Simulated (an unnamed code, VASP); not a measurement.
**TiO2: VASP beside the unnamed code**

One calculation is typed for both programs; each brings its own data sets. How far apart do they land? The cell is taken from a series of runs on this material, whose earlier steps may have relaxed, scaled, displaced or heated it; both programs get it as it stands.

Method: plane waves, with VASP 6.6.1 beside it; PBE, in the unnamed code.

### Step 1. Starting point

The cell holds 3 atoms: 1 Ti and 2 O. Its edges and angles: a = 2.989 Å, b = 2.989 Å, c = 28.308 Å, α = 90.0°, β = 90.0°, γ = 120.0°. Vacuum lies along c.

Coordinates:

```
Ti O
1.0
     2.98927    0.00000    0.00000
    -1.49464    2.58879    0.00000
     0.00000    0.00000   28.30800
Ti O
1 2
Direct
  0.00000 0.00000 0.35326
  0.33333 0.66667 0.38735
  0.66667 0.33333 0.31917
```

### Step 2. VASP: zone-centre phonons, PBE

Second derivatives magnify differences that forces hide, and they need a tight electronic threshold.

Lines of VASP's logs that name or quote its potential files are left out.

INCAR

```
SYSTEM = TiO2
PREC = Accurate
ENCUT = 600
EDIFF = 1E-08
NELM = 120
ISMEAR = 0
SIGMA = 0.01
LREAL = .FALSE.
ALGO = Normal
GGA = PE
NBANDS = 18
LASPH = .TRUE.
LORBIT = 11
LWAVE = .FALSE.
LCHARG = .FALSE.
ISIF = 2
IBRION = 8
GGA_COMPAT = .FALSE.
EFERMI = MIDGAP
NELMDL = -8
KPAR = 2
```

POSCAR

```
TiO2
1.0
    2.9892727574      0.0000000000      0.0000000000
   -1.4946363787      2.5887861468      0.0000000000
    0.0000000000      0.0000000000     28.3080000000
Ti O
1 2
Direct
    0.0000000000      0.0000000000      0.3532570298
    0.3333333333      0.6666666667      0.3873464766
    0.6666666667      0.3333333333      0.3191675830
```

KPOINTS

```
Automatic mesh
0
Gamma
9 9 1
0 0 0
```

The projector-augmented-wave data sets are Ti_sv and O (PBE family, release 64).

On the command line:

```sh
> mpirun -np 2 vasp_std
```

Numbers of over 12 decimals in the logs are rounded to 6 here.

What it wrote:

```text
[banner, memory and clock lines left out]
running    2 mpi-ranks, on    1 nodes
 distrk:  each k-point on    1 cores,    2 groups
 distr:  one band on    1 cores,    1 groups

 POSCAR found type information on POSCAR TiO
 POSCAR found :  2 types and       3 ions
 LDA part: xc-table for (Slater+PW92), standard interpolation
 POSCAR, INCAR and KPOINTS ok, starting setup
 FFT: planning ... GRIDC
 FFT: planning ... GRID_SOFT
 FFT: planning ... GRID
 WAVECAR not read
 entering main loop
       N       E                     dE             d eps       ncg     rms          rms(c)
DAV:   1     0.237828417624E+03    0.23783E+03   -0.12143E+04   528   0.117E+03
DAV:   2     0.421669642055E+01   -0.23361E+03   -0.22441E+03   598   0.297E+02
DAV:   3    -0.334337998677E+02   -0.37650E+02   -0.37507E+02   660   0.125E+02
DAV:   4    -0.348114941597E+02   -0.13777E+01   -0.13759E+01   638   0.240E+01
DAV:   5    -0.348925858888E+02   -0.81092E-01   -0.81086E-01   702   0.399E+00
DAV:   6    -0.348932921315E+02   -0.70624E-03   -0.70620E-03   598   0.469E-01
DAV:   7    -0.348933170292E+02   -0.24898E-04   -0.24897E-04   704   0.706E-02
DAV:   8    -0.348933171880E+02   -0.15874E-06   -0.15870E-06   590   0.701E-03    0.219E+01
DAV:   9    -0.272885817952E+02    0.76047E+01   -0.50052E+01   548   0.805E+01    0.975E+00
DAV:  10    -0.267586650879E+02    0.52992E+00   -0.13646E+01   530   0.342E+01    0.705E+00
DAV:  11    -0.265602846220E+02    0.19838E+00   -0.23291E+00   478   0.183E+01    0.234E+00
DAV:  12    -0.265338885984E+02    0.26396E-01   -0.19978E-01   536   0.410E+00    0.168E+00
DAV:  13    -0.265105827730E+02    0.23306E-01   -0.34629E-02   516   0.211E+00    0.104E+00
DAV:  14    -0.265010048524E+02    0.95779E-02   -0.60660E-02   532   0.289E+00    0.242E-01
[...]
DAV:  24    -0.265011229323E+02   -0.24612E-04   -0.17741E-06   546   0.617E-03    0.143E-03
DAV:  25    -0.265011248272E+02   -0.18949E-05   -0.12073E-07   570   0.431E-03    0.890E-04
DAV:  26    -0.265011298452E+02   -0.50180E-05   -0.11518E-07   528   0.236E-03    0.654E-04
DAV:  27    -0.265011305645E+02   -0.71930E-06   -0.52984E-09   472   0.530E-04    0.418E-04
DAV:  28    -0.265011311154E+02   -0.55088E-06   -0.56852E-09   350   0.490E-04    0.120E-04
DAV:  29    -0.265011311823E+02   -0.66920E-07   -0.66401E-10   376   0.263E-04    0.260E-05
DAV:  30    -0.265011312201E+02   -0.37742E-07   -0.40069E-11   314   0.986E-05    0.225E-05
DAV:  31    -0.265011312280E+02   -0.79081E-08    0.86477E-11   332   0.882E-05
   1 F= -.26501131E+02 E0= -.26501131E+02  d E =0.000000E+00
 Linear response reoptimize wavefunctions to high precision
DAV:   1    -0.265011312322E+02   -0.41709E-08    0.20891E-10   372   0.451E-05
DAV:   2    -0.265011312321E+02    0.36380E-10    0.21004E-10   282   0.130E-05
 Linear response DOF=           4
 Linear response progress:
  Degree of freedom:   1/  4
       N       E                     dE             d eps       ncg     rms          rms(c)
RMM:   1    -0.714780830800E+00   -0.71478E+00    0.71082E+00   912   0.127E+02
RMM:   2    -0.690498745044E+00    0.24282E-01   -0.15211E-01  1513   0.372E+00    0.270E-01
RMM:   3    -0.688382816157E+00    0.21159E-02   -0.26707E-02  1805   0.102E+00    0.143E-01
RMM:   4    -0.687478562752E+00    0.90425E-03   -0.15079E-02  1895   0.512E-01    0.256E-02
RMM:   5    -0.688313629055E+00   -0.83507E-03   -0.28304E-03  2101   0.213E-01    0.234E-02
RMM:   6    -0.689277085790E+00   -0.96346E-03   -0.36652E-04  1970   0.877E-02    0.968E-03
RMM:   7    -0.689671688303E+00   -0.39460E-03   -0.12611E-04  2041   0.488E-02    0.587E-03
RMM:   8    -0.689563759329E+00    0.10793E-03   -0.63551E-05  2139   0.256E-02    0.189E-03
RMM:   9    -0.689441065161E+00    0.12269E-03   -0.34150E-05  2092   0.160E-02    0.234E-03
RMM:  10    -0.689529726325E+00   -0.88661E-04   -0.17305E-05  1997   0.104E-02    0.204E-04
RMM:  11    -0.689531754418E+00   -0.20281E-05   -0.11071E-05  2270   0.667E-03    0.140E-04
RMM:  12    -0.689541201282E+00   -0.94469E-05   -0.78249E-06  2225   0.461E-03    0.307E-04
RMM:  13    -0.689544274166E+00   -0.30729E-05   -0.52576E-06  2258   0.330E-03    0.348E-04
RMM:  14    -0.689532458540E+00    0.11816E-04   -0.40149E-06  2088   0.267E-03    0.352E-05
[...]
RMM:  21    -0.689533980391E+00   -0.83554E-06   -0.65224E-07  1959   0.687E-04    0.324E-05
RMM:  22    -0.689533944314E+00    0.36077E-07   -0.90477E-07  2180   0.570E-04    0.421E-05
RMM:  23    -0.689533918246E+00    0.26068E-07   -0.16157E-06  2145   0.492E-04    0.524E-05
RMM:  24    -0.689533957525E+00   -0.39279E-07   -0.13008E-06  2173   0.428E-04    0.565E-05
RMM:  25    -0.689533967699E+00   -0.10174E-07   -0.11024E-06  2153   0.375E-04    0.596E-05
RMM:  26    -0.689533960778E+00    0.69209E-08   -0.91122E-07  2083   0.331E-04    0.638E-05
RMM:  27    -0.689534001710E+00   -0.40932E-07   -0.79165E-07  2071   0.296E-04    0.714E-05
RMM:  28    -0.689534010646E+00   -0.89356E-08   -0.66379E-07  2134   0.264E-04    0.674E-05
 first order change of Fermi-energy   0.10517E-02
 force on displaced ion       1 direction 1 :  -1.285   0.000   0.000
 Linear response progress:
  Degree of freedom:   2/  4
       N       E                     dE             d eps       ncg     rms          rms(c)
RMM:   1    -0.103844430260E+01   -0.10384E+01    0.75218E-02   440   0.125E+02
RMM:   2    -0.100852513720E+01    0.29919E-01   -0.15959E-01   721   0.346E+00    0.298E-01
RMM:   3    -0.100322605527E+01    0.52991E-02   -0.28367E-02   821   0.986E-01    0.172E-01
RMM:   4    -0.100195615927E+01    0.12699E-02   -0.21184E-02   818   0.663E-01    0.722E-02
RMM:   5    -0.100280027266E+01   -0.84411E-03   -0.38516E-03   898   0.272E-01    0.393E-02
RMM:   6    -0.100378426167E+01   -0.98399E-03   -0.36075E-04   882   0.995E-02    0.222E-02
RMM:   7    -0.100502216865E+01   -0.12379E-02   -0.14589E-04   831   0.683E-02    0.134E-02
RMM:   8    -0.100466513542E+01    0.35703E-03   -0.57741E-05   849   0.384E-02    0.284E-03
RMM:   9    -0.100464366954E+01    0.21466E-04   -0.16740E-05   876   0.230E-02    0.181E-03
RMM:  10    -0.100461879096E+01    0.24879E-04   -0.20061E-05   905   0.155E-02    0.220E-03
RMM:  11    -0.100465218262E+01   -0.33392E-04   -0.73532E-05   963   0.863E-03    0.122E-03
RMM:  12    -0.100467394647E+01   -0.21764E-04    0.14571E-04   910   0.637E-03    0.390E-04
RMM:  13    -0.100467040118E+01    0.35453E-05    0.24842E-04   971   0.452E-03    0.188E-04
RMM:  14    -0.100467528757E+01   -0.48864E-05    0.20455E-04   968   0.299E-03    0.179E-04
[...]
RMM:  29    -0.100467622618E+01   -0.97206E-07    0.22500E-05   879   0.982E-05    0.598E-06
RMM:  30    -0.100467630836E+01   -0.82181E-07    0.19825E-05   849   0.849E-05    0.755E-06
RMM:  31    -0.100467638364E+01   -0.75283E-07    0.17349E-05   824   0.738E-05    0.896E-06
RMM:  32    -0.100467644669E+01   -0.63041E-07    0.15357E-05   823   0.644E-05    0.101E-05
RMM:  33    -0.100467650499E+01   -0.58304E-07    0.13405E-05   814   0.566E-05    0.111E-05
RMM:  34    -0.100467655415E+01   -0.49159E-07    0.11851E-05   786   0.499E-05    0.120E-05
RMM:  35    -0.100467659939E+01   -0.45244E-07    0.10359E-05   781   0.443E-05    0.127E-05
RMM:  36    -0.100467663785E+01   -0.38462E-07    0.91257E-06   764   0.395E-05    0.133E-05
 first order change of Fermi-energy  -0.11349E-03
 force on displaced ion       1 direction 3 :  -0.000   0.000 -26.705
 Linear response progress:
  Degree of freedom:   3/  4
       N       E                     dE             d eps       ncg     rms          rms(c)
RMM:   1    -0.371444068995E+00   -0.37144E+00    0.15919E-01  3388   0.399E+00
RMM:   2    -0.356508701775E+00    0.14935E-01   -0.16224E-02  2810   0.101E+00    0.179E-01
RMM:   3    -0.358595336101E+00   -0.20866E-02   -0.43184E-03  3243   0.342E-01    0.977E-02
RMM:   4    -0.360518445833E+00   -0.19231E-02   -0.10960E-03  3207   0.203E-01    0.257E-02
RMM:   5    -0.360854866190E+00   -0.33642E-03   -0.46709E-04  3705   0.955E-02    0.692E-03
RMM:   6    -0.360859687621E+00   -0.48214E-05   -0.93908E-05  3653   0.427E-02    0.424E-03
RMM:   7    -0.360821582959E+00    0.38105E-04   -0.21849E-05  3648   0.230E-02    0.191E-03
RMM:   8    -0.360828015425E+00   -0.64325E-05   -0.98790E-06  3709   0.128E-02    0.936E-04
RMM:   9    -0.360838522848E+00   -0.10507E-04    0.35430E-06  3700   0.701E-03    0.403E-04
RMM:  10    -0.360840073965E+00   -0.15511E-05    0.25697E-07  3748   0.391E-03    0.132E-04
RMM:  11    -0.360839248422E+00    0.82554E-06   -0.72672E-07  3745   0.226E-03    0.583E-05
RMM:  12    -0.360839001343E+00    0.24708E-06    0.40380E-08  3806   0.134E-03    0.631E-05
RMM:  13    -0.360839010851E+00   -0.95086E-08   -0.17125E-07  3793   0.791E-04    0.123E-05
RMM:  14    -0.360838940188E+00    0.70663E-07   -0.19560E-07  3840   0.467E-04    0.187E-05
RMM:  15    -0.360838925119E+00    0.15069E-07   -0.36986E-08  3886   0.276E-04    0.176E-05
RMM:  16    -0.360838911065E+00    0.14054E-07   -0.44394E-08  3850   0.166E-04    0.158E-05
RMM:  17    -0.360838752784E+00    0.15828E-06   -0.74411E-09  3522   0.107E-04    0.584E-06
RMM:  18    -0.360838752544E+00    0.23994E-09   -0.33698E-08  3824   0.669E-05    0.638E-06
 first order change of Fermi-energy  -0.32764E+00
 force on displaced ion       2 direction 1 :  -7.255   0.003  -0.002
 Linear response progress:
  Degree of freedom:   4/  4
       N       E                     dE             d eps       ncg     rms          rms(c)
RMM:   1    -0.416702310932E+00   -0.41670E+00    0.14859E-01   953   0.384E+00
RMM:   2    -0.401305292617E+00    0.15397E-01   -0.14920E-02   832   0.877E-01    0.267E-01
RMM:   3    -0.402392487928E+00   -0.10872E-02   -0.26056E-03   859   0.298E-01    0.144E-01
RMM:   4    -0.403514173731E+00   -0.11217E-02   -0.13928E-03   835   0.235E-01    0.674E-02
RMM:   5    -0.403684613555E+00   -0.17044E-03   -0.44169E-04   917   0.128E-01    0.270E-02
RMM:   6    -0.403498663764E+00    0.18595E-03   -0.13750E-04   948   0.721E-02    0.116E-02
RMM:   7    -0.403455261695E+00    0.43402E-04   -0.57971E-05   971   0.395E-02    0.112E-02
RMM:   8    -0.403346770922E+00    0.10849E-03   -0.14103E-05   893   0.264E-02    0.377E-03
RMM:   9    -0.403361550956E+00   -0.14780E-04   -0.94872E-06   992   0.136E-02    0.125E-03
RMM:  10    -0.403320832686E+00    0.40718E-04   -0.77141E-06   911   0.102E-02    0.179E-03
RMM:  11    -0.403320040906E+00    0.79178E-06    0.36346E-07   991   0.581E-03    0.546E-04
RMM:  12    -0.403306065051E+00    0.13976E-04    0.13696E-05   971   0.352E-03    0.257E-04
RMM:  13    -0.403303905687E+00    0.21594E-05    0.91661E-06  1035   0.222E-03    0.300E-04
RMM:  14    -0.403303401421E+00    0.50427E-06    0.48718E-06   994   0.134E-03    0.157E-04
RMM:  15    -0.403302062789E+00    0.13386E-05    0.43374E-06  1002   0.878E-04    0.435E-05
RMM:  16    -0.403301239715E+00    0.82307E-06    0.27823E-07   998   0.481E-04    0.224E-05
RMM:  17    -0.403301060347E+00    0.17937E-06    0.61140E-08  1033   0.275E-04    0.291E-05
RMM:  18    -0.403300855943E+00    0.20440E-06    0.25828E-07   930   0.198E-04    0.815E-06
RMM:  19    -0.403300803250E+00    0.52693E-07    0.42523E-07   973   0.129E-04    0.590E-06
RMM:  20    -0.403300741534E+00    0.61716E-07    0.70213E-07  1012   0.818E-05    0.254E-06
RMM:  21    -0.403300714675E+00    0.26859E-07    0.33961E-07   954   0.593E-05    0.189E-06
RMM:  22    -0.403300711719E+00    0.29554E-08    0.58097E-08   961   0.476E-05    0.198E-06
 first order change of Fermi-energy  -0.19913E+01
 force on displaced ion       2 direction 3 :  -0.000   0.000 -16.530
 Linear response finished
```

Parts of OUTCAR (step 2):

```text
ion  position               nearest neighbor table
   1  0.000  0.000  0.353-   3 1.98   2 1.98   3 1.98   2 1.98   3 1.98   2 1.98
   2  0.333  0.667  0.387-   1 1.98   1 1.98   1 1.98
   3  0.667  0.333  0.319-   1 1.98   1 1.98   1 1.98

  LATTYP: Found a hexagonal cell.
 ALAT       =     2.9892727574
 C/A-ratio  =     9.4698618351

 Subroutine GETGRP returns: Found 12 space group operations
 (whereof  6 operations were pure point group operations)

The static configuration has the point symmetry C_3v.
 The point group associated with its full space group is D_3d.

 Found     12 irreducible k-points:

   k-points           NKPTS =     12   k-points in BZ     NKDIM =     12   number of bands    NBANDS=     18

   dimension x,y,z NGX =    24 NGY =   24 NGZ =  240
   dimension x,y,z NGXF=    48 NGYF=   48 NGZF=  480

   ENCUT  =  600.0 eV  44.10 Ry    6.64 a.u.   5.97  5.97 56.54*2*pi/ulx,y,z

   NELECT =      24.0000    total number of electrons

 k-points in reciprocal lattice and weights: Automatic mesh
   0.00000000  0.00000000  0.00000000       0.012
   0.11111111  0.00000000  0.00000000       0.074
   0.22222222  0.00000000  0.00000000       0.074
   0.33333333  0.00000000  0.00000000       0.074
   0.44444444  0.00000000  0.00000000       0.074
   0.11111111  0.11111111  0.00000000       0.074
   0.22222222  0.11111111  0.00000000       0.148
   0.33333333  0.11111111  0.00000000       0.148
   0.44444444  0.11111111  0.00000000       0.074
   0.22222222  0.22222222  0.00000000       0.074
   0.33333333  0.22222222  0.00000000       0.148
   0.33333333  0.33333333  0.00000000       0.025

 average (electrostatic) potential at core
       1 -86.9891       2 -80.0844       3 -80.0844

  Total        0.1451565      0.1451565      0.0185655      0.0000000      0.0000000      0.0000000
  in kB        1.0616374      1.0616374      0.1357835      0.0000000      0.0000000      0.0000000
  external PRESSURE =       0.7530195 kB  Pullay stress =       0.0000000 kB

  energy-cutoff  :      600.00
  volume of cell :      219.06
      direct lattice vectors                 reciprocal lattice vectors
     2.989272757  0.000000000  0.000000000     0.334529526  0.193140712  0.000000000
    -1.494636379  2.588786147  0.000000000     0.000000000  0.386281424  0.000000000
     0.000000000  0.000000000 28.308000000     0.000000000  0.000000000  0.035325703

 POSITION                                       TOTAL-FORCE (eV/Angst)
 -----------------------------------------------------------------------------------
      0.00000      0.00000     10.00000        -0.000000     -0.000000     -0.000000
     -0.00000      1.72586     10.96500        -0.000000      0.000000      0.053904
      1.49464      0.86293      9.03500         0.000000     -0.000000     -0.053904
 -----------------------------------------------------------------------------------
    total drift:                               -0.000000     -0.000000      0.000056

 Eigenvectors and eigenvalues of the dynamical matrix
 ----------------------------------------------------

   1 f  =   18.455034 THz   115.956399 2PiTHz  615.593676 cm-1    76.323854 meV
             X         Y         Z           dx          dy          dz
      0.000000  0.000000 10.000000     0.000000    0.000000   -0.632632
     -0.000000  1.725857 10.965004     0.000000    0.000000    0.547621
      1.494636  0.862929  9.034996    -0.000000   -0.000000    0.547621

   2 f  =   17.340906 THz   108.956125 2PiTHz  578.430355 cm-1    71.716192 meV
             X         Y         Z           dx          dy          dz
      0.000000  0.000000 10.000000     0.000000    0.000000   -0.000000
     -0.000000  1.725857 10.965004     0.000000    0.000000    0.707107
      1.494636  0.862929  9.034996    -0.000000   -0.000000   -0.707107

   3 f  =   14.556297 THz    91.459911 2PiTHz  485.545800 cm-1    60.199980 meV
             X         Y         Z           dx          dy          dz
      0.000000  0.000000 10.000000    -0.000000   -0.000000   -0.000000
     -0.000000  1.725857 10.965004    -0.000008    0.707107   -0.000000
      1.494636  0.862929  9.034996     0.000008   -0.707107   -0.000000

   4 f  =   14.556297 THz    91.459911 2PiTHz  485.545800 cm-1    60.199980 meV
             X         Y         Z           dx          dy          dz
      0.000000  0.000000 10.000000     0.000000    0.000000   -0.000000
     -0.000000  1.725857 10.965004    -0.707107   -0.000008    0.000000
      1.494636  0.862929  9.034996     0.707107    0.000008   -0.000000

   5 f  =    4.039573 THz    25.381387 2PiTHz  134.745660 cm-1    16.706325 meV
             X         Y         Z           dx          dy          dz
      0.000000  0.000000 10.000000    -0.000013   -0.634037    0.000000
     -0.000000  1.725857 10.965004     0.000011    0.546807    0.000000
      1.494636  0.862929  9.034996     0.000011    0.546807    0.000000

   6 f  =    4.039573 THz    25.381387 2PiTHz  134.745660 cm-1    16.706325 meV
             X         Y         Z           dx          dy          dz
      0.000000  0.000000 10.000000     0.634037   -0.000013    0.000000
     -0.000000  1.725857 10.965004    -0.546807    0.000011    0.000000
      1.494636  0.862929  9.034996    -0.546807    0.000011    0.000000

   7 f/i=    0.005779 THz     0.036311 2PiTHz    0.192768 cm-1     0.023900 meV
             X         Y         Z           dx          dy          dz
      0.000000  0.000000 10.000000    -0.764625   -0.115524    0.000000
     -0.000000  1.725857 10.965004    -0.443301   -0.066977    0.000000
      1.494636  0.862929  9.034996    -0.443301   -0.066977    0.000000

   8 f/i=    0.005779 THz     0.036311 2PiTHz    0.192768 cm-1     0.023900 meV
             X         Y         Z           dx          dy          dz
      0.000000  0.000000 10.000000    -0.115524    0.764625    0.000000
     -0.000000  1.725857 10.965004    -0.066977    0.443301    0.000000
      1.494636  0.862929  9.034996    -0.066977    0.443301    0.000000

   9 f/i=    0.007111 THz     0.044679 2PiTHz    0.237191 cm-1     0.029408 meV
             X         Y         Z           dx          dy          dz
      0.000000  0.000000 10.000000     0.000000   -0.000000    0.774453
     -0.000000  1.725857 10.965004     0.000000   -0.000000    0.447338
      1.494636  0.862929  9.034996     0.000000   -0.000000    0.447338

 ELASTIC MODULI CONTR FROM IONIC RELAXATION (kBar)
 Direction    XX          YY          ZZ          XY          YZ          ZX
 --------------------------------------------------------------------------------
 XX        -113.7407   -110.1086   -172.2455     -0.0000     17.1392      0.0000
 YY        -110.1086   -113.7407   -172.2455      0.0000    -17.1392     -0.0000
 ZZ        -172.2455   -172.2455   -265.0758      0.0000      0.0000     -0.0000
 XY          -0.0000      0.0000      0.0000     -1.8160      0.0000     19.5524
 YZ          17.1392    -17.1392      0.0000      0.0000   -161.7546     -0.0000
 ZX           0.0000     -0.0000     -0.0000     19.5524     -0.0000   -210.5112
 --------------------------------------------------------------------------------
```

[end of part 1 of 2]

[Lines on the potential files, build, host, timing and source positions are cut from VASP's logs without a mark.]

[Logs are printed without paths, hosts, clocks, repeated set-up lines and the standing remarks that a program may print on its own settings, such as how far it seeks lower states.]

[Hosts, paths, dates, database ids (printed as entryN), source tags and the programs' standing remarks are cut or masked in the printed files.]

[VASP runs that did not converge can be left out without a line of their own.]
